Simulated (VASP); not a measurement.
These are PBEsol GGA, VASP's PBE PAW potentials (set 64) (plane waves; VASP) values and carry that method's errors.

VASP ran on this input.

### INCAR
```
SYSTEM  =  MgSe
PREC  =  Accurate; ENCUT  =  400; LREAL  =  F
LASPH  =  T
EDIFF  =  1E-7; NELM  =  100; ALGO  =  Normal
LMAXMIX  =  4
ISMEAR  =  0; SIGMA  =  0.01
GGA  =  PS
ISIF  =  2
LWAVE  =  F; LCHARG  =  F
DIPOL  =  0.123 0.137 0.151
LCALCPOL  =  T
```

POSCAR:
```
MgSe
1.0
  4.2174349280   0.0000000000   0.0000000000
 -2.1087174640   3.6524055259   0.0000000000
  0.0000000000   0.0000000000   6.7965927676
Mg Se
2 2
Cart
  2.1087195727   1.2174672912   3.0353995493
 -0.0000021087   2.4349382347   6.4336959331
  2.1087195727   1.2174672912   6.3099155061
 -0.0000021087   2.4349382347   2.9116191223
```

File KPOINTS:
```
K-points
0
gamma
7 7 4
0 0 0
```

POTCAR, in this order: Mg Se (PBE.64 set). Program: vasp_std.

The run wrote:

### OSZICAR
```
       N       E                     dE             d eps       ncg     rms          rms(c)
DAV:   1     0.565226237072E+02    0.56523E+02   -0.49624E+03   576   0.847E+02
DAV:   2    -0.110111448731E+02   -0.67534E+02   -0.62911E+02   808   0.141E+02
DAV:   3    -0.160853167625E+02   -0.50742E+01   -0.50553E+01   740   0.451E+01
DAV:   4    -0.161428873570E+02   -0.57571E-01   -0.57546E-01   676   0.583E+00
DAV:   5    -0.161435667055E+02   -0.67935E-03   -0.67918E-03   752   0.642E-01    0.434E+00
DAV:   6    -0.154225619816E+02    0.72100E+00   -0.12337E+00   596   0.545E+00    0.268E+00
DAV:   7    -0.153234800992E+02    0.99082E-01   -0.42265E-01   684   0.326E+00    0.134E+00
DAV:   8    -0.153260537254E+02   -0.25736E-02   -0.12609E-02   620   0.813E-01    0.234E-01
DAV:   9    -0.153259983498E+02    0.55376E-04   -0.19365E-04   740   0.103E-01    0.150E-01
DAV:  10    -0.153262391851E+02   -0.24084E-03   -0.66515E-04   640   0.153E-01    0.506E-02
DAV:  11    -0.153262222305E+02    0.16955E-04   -0.68111E-05   700   0.433E-02    0.736E-03
DAV:  12    -0.153262246233E+02   -0.23929E-05   -0.35818E-06   648   0.128E-02    0.195E-03
DAV:  13    -0.153262250622E+02   -0.43893E-06   -0.65683E-07   680   0.491E-03    0.773E-04
DAV:  14    -0.153262250777E+02   -0.15446E-07   -0.45512E-08   480   0.128E-03
   1 F= -.15326225E+02 E0= -.15326225E+02  d E =-.413201E-25
```

### OUTCAR
```
------------------------ aborting loop because EDIFF is reached ----------------------------------------
  FORCE on cell =-STRESS in cart. coord.  units (eV):
  Direction    XX          YY          ZZ          XY          YZ          ZX
  --------------------------------------------------------------------------------------
  Total        3.9150618      3.9150612     -2.8757302      0.0000000      0.0000000      0.0000000
  in kB       59.9143115     59.9143030    -44.0088564      0.0000000      0.0000000      0.0000000
  external PRESSURE =      25.2732527 kB  Pullay stress =       0.0000000 kB
  volume of cell :      104.69
      direct lattice vectors                 reciprocal lattice vectors
     4.217434928  0.000000000  0.000000000     0.237110949  0.136896080  0.000000000
    -2.108717464  3.652405526  0.000000000     0.000000000  0.273792161  0.000000000
     0.000000000  0.000000000  6.796592768     0.000000000  0.000000000  0.147132546
 POSITION                                       TOTAL-FORCE (eV/Angst)
 -----------------------------------------------------------------------------------
      2.10872      1.21747      3.03540        -0.000000      0.000000      0.260527
     -0.00000      2.43494      6.43370        -0.000000      0.000000      0.260527
      2.10872      1.21747      6.30992         0.000000     -0.000000     -0.260527
     -0.00000      2.43494      2.91162         0.000000      0.000000     -0.260527
 -----------------------------------------------------------------------------------
    total drift:                               -0.000699      0.000404      0.000153
  FREE ENERGIE OF THE ION-ELECTRON SYSTEM (eV)
  ---------------------------------------------------
  free  energy   TOTEN  =       -15.3262250777 eV

  energy  without entropy=      -15.3262250777  energy(sigma->0) =      -15.32622508

            Ionic dipole moment: p[ion]=(    -3.67760    -8.00607     3.47409 ) |e| Angst

 Total electronic dipole moment: p[elc]=(    -0.00001    -0.00000    -5.80296 ) |e| Angst
```
(Selected blocks of OUTCAR.)

### OUTCAR
```
 val. band max:        1.3462852162   @ k =   0.0000   0.0000   0.0000

 cond. band min:       3.1849296278   @ k =   0.0000   0.0000   0.0000


 Fermi energy:         1.4155620517

 k-point     1 :       0.0000    0.0000    0.0000
  band No.  band energies     occupation
      1     -11.0893      2.00000
      2     -10.5507      2.00000
      3      -2.1156      2.00000
      4      -0.1632      2.00000
      5      -0.1632      2.00000
      6       0.2408      2.00000
      7       0.2408      2.00000
      8       1.3463      2.00000
      9       3.1849      0.00000
     10       4.3117      0.00000
     11       7.2194      0.00000
     12       7.2194      0.00000

 k-point     2 :       0.1429    0.0000    0.0000
  band No.  band energies     occupation
      1     -11.0021      2.00000
      2     -10.5007      2.00000
      3      -1.9545      2.00000
      4      -0.8097      2.00000
      5      -0.4609      2.00000
      6      -0.3196      2.00000
      7       0.1780      2.00000
      8       1.2620      2.00000
      9       3.9830      0.00000
     10       4.9975      0.00000
     11       6.7165      0.00000
     12       7.6437      0.00000

 k-point     3 :       0.2857    0.0000    0.0000
  band No.  band energies     occupation
      1     -10.7820      2.00000
      2     -10.3948      2.00000
      3      -1.8919      2.00000
      4      -1.5105      2.00000
      5      -1.4694      2.00000
      6      -0.6084      2.00000
      7       0.0185      2.00000
      8       0.9490      2.00000
      9       4.9235      0.00000
     10       5.0846      0.00000
     11       6.6880      0.00000
     12       7.3629      0.00000

 k-point     4 :       0.4286    0.0000    0.0000
  band No.  band energies     occupation
      1     -10.5587      2.00000
      2     -10.3362      2.00000
      3      -2.5740      2.00000
      4      -2.1197      2.00000
      5      -0.8986      2.00000
      6      -0.8033      2.00000
...
```

The structure comes from a computed database's MgSe entry (P6_3mc); how it stands against other phases isn't given here. It was relaxed first.
